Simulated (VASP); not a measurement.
These are AM05 GGA, VASP's PBE PAW potentials (set 64) (plane waves; VASP) values and carry that method's errors.

The input files of a VASP run:

File KPOINTS:
```
Automatic mesh
0
Gamma
12 12 12
0 0 0
```

INCAR:
```
ALGO=Normal
EDIFF=1E-6
ENCUT=400
GGA=AM
ISIF=2
ISMEAR=1
LASPH=.True.
LCHARG=.False.
LMAXMIX=4
LREAL=.False.
LWAVE=.False.
NELM=100
PREC=Accurate
SIGMA=0.1
SYSTEM=Sn
```

POSCAR:
```
Sn
1.0
 -2.9993000000   2.8296000000   1.5522980000
  2.9993000000  -2.8296000000   1.5522980000
  2.9993000000   2.8296000000  -1.5522980000
Sn
2
Cart
  2.9993000000   0.0000000000   0.7761490000
  0.0557269940   0.0000000000  -0.0000000000
```

POTCAR, in this order: Sn_d (PBE.64 set). Program: vasp_std.

### Question
What will the output report for the number of irreducible k-points (NKPTS), number of bands (NBANDS), largest plane-wave count, number of space-group operations, FFT grid (NGX, NGY, NGZ)?

### Answer

```
Quantity                                       Value
--------------------------------------  ------------
number of irreducible k-points (NKPTS)           476
number of bands (NBANDS)                          18
largest plane-wave count                         975
number of space-group operations                   4
FFT grid (NGX, NGY, NGZ)                30 × 30 × 30
```

The crystal is beta tin, distorted on purpose: the tetragonal cell is strained to orthorhombic and one atom is moved off its site, which lowers the space group to C2/m and leaves 4 operations. The cell was not relaxed at this level. The run is one of a series of settings (GGA = AM against the base run), some of them coarse on purpose.
